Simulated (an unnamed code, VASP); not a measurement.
AlNiC in VASP and in the unnamed code

```
Ni Al C
1.0
     0.00000    3.40224    0.00000
     3.40224    0.00000    0.00000
     1.70112    1.70112   -5.85557
Ni Al C
2 2 2
Direct
  0.58290 0.58290 0.83420
  0.33290 0.83290 0.33420
  0.16860 0.16860 0.66280
  0.91860 0.41860 0.16280
  0.00000 0.00000 0.00000
  0.75000 0.25000 0.50000
```

The cell was built by a generator and needn't be a form met in nature.

Alike in both runs: task single point; functional PBE; k mesh 6 × 6 × 6; no spin polarisation.

|  | VASP | unnamed code |
| --- | --- | --- |
| version | VASP 6.6.1 | unnamed code |
| potentials or method | VASP PAW PBE potentials, release 64 (Ni, Al, C) | PAW plane waves |
| plane-wave cutoff (eV) | 520 | 420 |
| occupations | fermi-dirac, width 0.1 eV | fermi-dirac |
| valence electrons in the cell | 34 | 50 |

|  | VASP | unnamed code | unnamed code less VASP |
| --- | --- | --- | --- |
| gap on the k mesh at the Fermi level (eV) | none | none | - |
| pressure (GPa) | -1.7 | -1.7 | +0.01 |
| largest component of the traceless stress (GPa) | 0.43 | 0.38 | -0.043 |
| rms of the force components (eV/Å) | 0.159 | 0.159 | 0.0000 |

Atom by atom the forces differ by 0.001 eV/Å (rms over components). A gap of «none» marks a metal or a gap that the smearing closes. The two sets of potentials don't hold the same shells in valence.

Spin polarisation is off, so any magnetic state and its effect on volume and gap are missing.
